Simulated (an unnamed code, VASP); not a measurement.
# TiGe2N4 (TiGe2N4 bilayer, AB): VASP beside the unnamed code

Aim: how closely do two programs agree when they are given the same cell, functional and k mesh? The cell is taken from a series of runs on this material, whose earlier steps may have relaxed, scaled, displaced or heated it; both programs get it as it stands.

Method: plane waves, with VASP 6.6.1 beside it; LDA, in the unnamed code.

## (1) The structure

The cell holds 14 atoms: 8 N, 4 Ge and 2 Ti. Cell: a = 3.004 Å, b = 3.004 Å, c = 35.137 Å, α = 90.0°, β = 90.0°, γ = 120.0°. Vacuum lies along c.

As a file:

```xyz
14
Lattice="3.0041 0.0000 0.0000 -1.5021 2.6016 0.0000 0.0000 0.0000 35.1366" Properties=species:S:1:pos:R:3
N     0.0000    0.0000    9.0000
N     0.0000    1.7344   11.4506
N     0.0000    1.7344   13.7195
N     0.0000    0.0000   16.1672
N     0.0000    1.7344   18.9671
N     1.5021    0.8672   21.4171
N     1.5021    0.8672   23.6860
N     0.0000    1.7344   26.1366
Ge    0.0000    1.7344    9.5959
Ge    0.0000    1.7344   15.5738
Ge    1.5021    0.8672   19.5625
Ge    1.5021    0.8672   25.5408
Ti    0.0000    0.0000   12.5851
Ti    0.0000    1.7344   22.5517
```

## (2) VASP: single point, LDA

With cell and atoms fixed, the geometry can't cause a difference; cores, projectors, grids and the points listed under the comparison can.

Lines of VASP's logs that name or quote its potential files are left out.

INCAR

```
SYSTEM = TiGe2N4
PREC = Accurate
ENCUT = 520
EDIFF = 1E-06
NELM = 120
ISMEAR = -1
SIGMA = 0.05
LREAL = .FALSE.
ALGO = Normal
GGA = PW92
NBANDS = 74
LASPH = .TRUE.
LORBIT = 11
LWAVE = .FALSE.
LCHARG = .FALSE.
ISIF = 2
LDIPOL = .TRUE.
IDIPOL = 3
DIPOL = 0.5 0.5 0.5
LVHAR = .TRUE.
GGA_COMPAT = .FALSE.
EFERMI = MIDGAP
NELMDL = -8
KPAR = 4
```

POSCAR

```
TiGe2N4
1.0
    3.0041045441      0.0000000000      0.0000000000
   -1.5020522721      2.6016308508      0.0000000000
    0.0000000000      0.0000000000     35.1366264791
N Ge Ti
8 4 2
Direct
    0.0000000000      0.0000000000      0.2561429739
    0.3333333333      0.6666666667      0.3258886073
    0.3333333333      0.6666666667      0.3904602757
    0.0000000000      0.0000000000      0.4601239807
    0.3333333333      0.6666666667      0.5398085599
    0.6666666667      0.3333333333      0.6095369579
    0.6666666667      0.3333333333      0.6741115609
    0.3333333333      0.6666666667      0.7438570261
    0.3333333333      0.6666666667      0.2731012006
    0.3333333333      0.6666666667      0.4432360811
    0.6666666667      0.3333333333      0.5567558397
    0.6666666667      0.3333333333      0.7268991099
    0.0000000000      0.0000000000      0.3581760224
    0.3333333333      0.6666666667      0.6418296507
```

KPOINTS

```
Automatic mesh
0
Gamma
18 18 1
0 0 0
```

PAW data sets: N, Ge_d and Ti_sv (LDA family, release 64).

Run with:

```bash
> mpirun -np 4 vasp_std
```

Numbers of over 12 decimals in the logs are rounded to 6 here.

The program printed:

```text
[banner, memory and clock lines left out]
running    4 mpi-ranks, on    1 nodes
 distrk:  each k-point on    1 cores,    4 groups
 distr:  one band on    1 cores,    1 groups

 POSCAR found type information on POSCAR N GeTi
 POSCAR found :  3 types and      14 ions
|                                                                             |
|               ----> ADVICE to this user running VASP <----                  |
|                                                                             |
|     You enforced a specific xc type in the INCAR file but a different       |
|     [... a line on the potential file left out ...]
|     I HOPE YOU KNOW WHAT YOU ARE DOING!                                     |
|                                                                             |

 LDA part: xc-table for (Slater(with rela. corr.)+PW92), standard interpolation
 POSCAR, INCAR and KPOINTS ok, starting setup
 FFT: planning ... GRIDC
 FFT: planning ... GRID_SOFT
 FFT: planning ... GRID
 WAVECAR not read
 entering main loop
       N       E                     dE             d eps       ncg     rms          rms(c)
DAV:   1     0.191074567462E+04    0.19107E+04   -0.56474E+04  7548   0.312E+03
DAV:   2     0.325825003512E+03   -0.15849E+04   -0.15017E+04  5708   0.102E+03
DAV:   3    -0.886577381197E+02   -0.41448E+03   -0.39615E+03  7048   0.286E+02
DAV:   4    -0.139331903121E+03   -0.50674E+02   -0.50327E+02  7094   0.109E+02
DAV:   5    -0.143462761618E+03   -0.41309E+01   -0.41249E+01  8736   0.270E+01
DAV:   6    -0.143637426502E+03   -0.17466E+00   -0.17463E+00  8326   0.466E+00
DAV:   7    -0.143643030162E+03   -0.56037E-02   -0.56034E-02  8920   0.833E-01
DAV:   8    -0.143643249775E+03   -0.21961E-03   -0.21961E-03  8656   0.149E-01    0.338E+01
DAV:   9    -0.120348563368E+03    0.23295E+02   -0.14293E+02  8152   0.686E+01    0.194E+01
DAV:  10    -0.120030351331E+03    0.31821E+00   -0.56912E+01  7254   0.415E+01    0.123E+01
DAV:  11    -0.118475749202E+03    0.15546E+01   -0.63249E+00  6984   0.131E+01    0.675E+00
DAV:  12    -0.117966483554E+03    0.50927E+00   -0.28620E+00  7854   0.993E+00    0.392E+00
DAV:  13    -0.117899152413E+03    0.67331E-01   -0.85732E-01  7838   0.396E+00    0.238E+00
DAV:  14    -0.117859719355E+03    0.39433E-01   -0.13496E-01  7982   0.194E+00    0.117E+00
[...]
DAV:  23    -0.117849080072E+03   -0.13026E-03   -0.12804E-05  5312   0.123E-02    0.409E-03
DAV:  24    -0.117849158984E+03   -0.78912E-04   -0.56446E-06  5556   0.101E-02    0.278E-03
DAV:  25    -0.117849196561E+03   -0.37577E-04   -0.29997E-06  4488   0.632E-03    0.133E-03
DAV:  26    -0.117849210119E+03   -0.13559E-04   -0.54369E-07  3954   0.365E-03    0.705E-04
DAV:  27    -0.117849216292E+03   -0.61727E-05   -0.25071E-07  3544   0.243E-03    0.514E-04
DAV:  28    -0.117849221499E+03   -0.52067E-05   -0.13232E-07  3466   0.182E-03    0.303E-04
DAV:  29    -0.117849223588E+03   -0.20895E-05   -0.14043E-07  3614   0.128E-03    0.183E-04
DAV:  30    -0.117849224262E+03   -0.67388E-06   -0.52606E-08  3422   0.876E-04
   1 F= -.11784922E+03 E0= -.11784921E+03  d E =-.316123E-04
```

OUTCAR, selected parts (step 2):

```text
ion  position               nearest neighbor table
   1  0.000  0.000  0.256-   9 1.83   9 1.83   9 1.83
   2  0.333  0.667  0.326-   9 1.85  13 2.07  13 2.07  13 2.07
   3  0.333  0.667  0.390-  10 1.85  13 2.07  13 2.07  13 2.07
   4  0.000  0.000  0.460-  10 1.83  10 1.83  10 1.83
   5  0.333  0.667  0.540-  11 1.83  11 1.83  11 1.83
   6  0.667  0.333  0.610-  11 1.85  14 2.07  14 2.07  14 2.07
   7  0.667  0.333  0.674-  12 1.85  14 2.07  14 2.07  14 2.07
   8  0.333  0.667  0.744-  12 1.83  12 1.83  12 1.83
   9  0.333  0.667  0.273-   1 1.83   1 1.83   1 1.83   2 1.85
  10  0.333  0.667  0.443-   4 1.83   4 1.83   4 1.83   3 1.85
  11  0.667  0.333  0.557-   5 1.83   5 1.83   5 1.83   6 1.85
  12  0.667  0.333  0.727-   8 1.83   8 1.83   8 1.83   7 1.85
  13  0.000  0.000  0.358-   3 2.07   3 2.07   3 2.07   2 2.07   2 2.07   2 2.07
  14  0.333  0.667  0.642-   7 2.07   7 2.07   7 2.07   6 2.07   6 2.07   6 2.07

  LATTYP: Found a hexagonal cell.
 ALAT       =     3.0041045441
 C/A-ratio  =    11.6962062949

 Subroutine GETGRP returns: Found  6 space group operations
 (whereof  6 operations were pure point group operations)

The static configuration has the point symmetry C_3v.

 Found     37 irreducible k-points:

   k-points           NKPTS =     37   k-points in BZ     NKDIM =     37   number of bands    NBANDS=     74

   dimension x,y,z NGX =    24 NGY =   24 NGZ =  270
   dimension x,y,z NGXF=    48 NGYF=   48 NGZF=  540

   ENCUT  =  520.0 eV  38.22 Ry    6.18 a.u.   5.59  5.59 65.33*2*pi/ulx,y,z

   NELECT =     120.0000    total number of electrons

 k-points in reciprocal lattice and weights: Automatic mesh
   0.00000000  0.00000000  0.00000000       0.003
   0.05555556  0.00000000  0.00000000       0.019
   0.11111111  0.00000000  0.00000000       0.019
   0.16666667  0.00000000  0.00000000       0.019
   0.22222222  0.00000000  0.00000000       0.019
   0.27777778  0.00000000  0.00000000       0.019
   0.33333333 -0.00000000  0.00000000       0.019
   0.38888889 -0.00000000  0.00000000       0.019
   0.44444444  0.00000000  0.00000000       0.019
[...]
0.33333333  0.27777778  0.00000000       0.037
   0.33333333  0.33333333  0.00000000       0.006

 dipolmoment           0.000000      0.000000     -0.006658 electrons x Angstroem

 average (electrostatic) potential at core
       1 -67.2214       2 -66.5333       3 -66.5380       4 -67.2549       5 -67.3928
       6 -66.6888       7 -66.6874       8 -67.3757       9 -79.2199      10 -79.2461
      11 -79.3814      12 -79.3743      13 -80.0668      14 -80.2193

 E-fermi :   0.8772

 k-point     1 :       0.0000    0.0000    0.0000
  band No.  band energies     occupation
    ...
     56      -0.4437      2.00000
     57      -0.2925      2.00000
     58      -0.2925      2.00000
     59      -0.1858      2.00000
     60       0.3703      1.99992
     61       2.0820      0.00000
     62       2.2963      0.00000
     63       3.8185      0.00000
     64       3.8927      0.00000
     65       3.9840      0.00000
    ...

 k-point     2 :       0.0556    0.0000    0.0000
  band No.  band energies     occupation
    ...
     56      -0.4946      2.00000
     57      -0.3943      2.00000
     58      -0.3434      2.00000
     59      -0.0207      2.00000
     60       0.4221      1.99978
     61       2.1769      0.00000
     62       2.3688      0.00000
     63       3.8228      0.00000
     64       3.8634      0.00000
     65       3.9934      0.00000
    ...

 k-point     3 :       0.1111    0.0000    0.0000
  band No.  band energies     occupation
    ...
     56      -0.6354      2.00000
     57      -0.5574      2.00000
     58      -0.4842      2.00000
     59       0.1014      2.00000
     60       0.4498      1.99961
     61       2.2429      0.00000
     62       2.4007      0.00000
     63       3.7565      0.00000
     64       3.8778      0.00000
     65       3.9826      0.00000
    ...

  Total        0.7535714      0.7535714      0.6306450     -0.0000000      0.0000000     -0.0000000
  in kB        4.3965723      4.3965723      3.6793808     -0.0000000      0.0000000     -0.0000000
  external PRESSURE =       4.1575084 kB  Pullay stress =       0.0000000 kB

  energy-cutoff  :      520.00
  volume of cell :      274.61
      direct lattice vectors                 reciprocal lattice vectors
     3.004104544  0.000000000  0.000000000     0.332877896  0.192187143  0.000000000
    -1.502052272  2.601630851  0.000000000     0.000000000  0.384374286  0.000000000
     0.000000000  0.000000000 35.136626479     0.000000000  0.000000000  0.028460330

 POSITION                                       TOTAL-FORCE (eV/Angst)
 -----------------------------------------------------------------------------------
      0.00000      0.00000      9.00000         0.000000     -0.000000     -0.037412
     -0.00000      1.73442     11.45063        -0.000000     -0.000000      0.012729
     -0.00000      1.73442     13.71946        -0.000000     -0.000000     -0.012828
      0.00000      0.00000     16.16720        -0.000000     -0.000000      0.036373
     -0.00000      1.73442     18.96705         0.000000      0.000000     -0.036582
      1.50205      0.86721     21.41707        -0.000000     -0.000000      0.012915
      1.50205      0.86721     23.68601         0.000000     -0.000000     -0.012838
     -0.00000      1.73442     26.13663        -0.000000      0.000000      0.037197
     -0.00000      1.73442      9.59585         0.000000     -0.000000     -0.024536
     -0.00000      1.73442     15.57382        -0.000000     -0.000000      0.022537
      1.50205      0.86721     19.56252         0.000000     -0.000000     -0.022051
      1.50205      0.86721     25.54078        -0.000000      0.000000      0.024530
      0.00000      0.00000     12.58510        -0.000000     -0.000000      0.000145
     -0.00000      1.73442     22.55173        -0.000000     -0.000000     -0.000177
 -----------------------------------------------------------------------------------
    total drift:                                0.000002     -0.000001      0.000064

  FREE ENERGIE OF THE ION-ELECTRON SYSTEM (eV)
  ---------------------------------------------------
  free  energy   TOTEN  =      -117.8492242622 eV

  energy  without entropy=     -117.8491926498  energy(sigma->0) =     -117.84920846

 vacuum level on the upper side and lower side of the slab         7.256         7.411

 total charge
# of ion       s       p       d       tot
------------------------------------------
    1        1.228   2.528   0.000   3.756
    2        1.243   2.478   0.000   3.720
    3        1.243   2.478   0.000   3.721
    4        1.229   2.530   0.000   3.758
    5        1.229   2.527   0.000   3.756
    6        1.243   2.478   0.000   3.720
    7        1.243   2.478   0.000   3.720
    8        1.228   2.528   0.000   3.756
    9        1.033   1.410  10.367  12.809
   10        1.032   1.410  10.367  12.810
   11        1.033   1.411  10.366  12.809
   12        1.033   1.410  10.367  12.809
   13        2.217   6.268   1.879  10.363
   14        2.217   6.268   1.879  10.363
--------------------------------------------------
tot         18.448  38.201  45.224 101.873

[... 3 further parts left out ...]
```

(Part 1 of 2 ends here.)

[Lines on the potential files, build, host, timing and source positions are cut from VASP's logs without a mark.]

[Logs are printed without paths, hosts, clocks, repeated set-up lines and the standing remarks that a program may print on its own settings, such as how far it seeks lower states.]

[Hosts, paths, dates, database ids (printed as entryN), source tags and the programs' standing remarks are cut or masked in the printed files.]

[VASP runs that did not converge can be left out without a line of their own.]
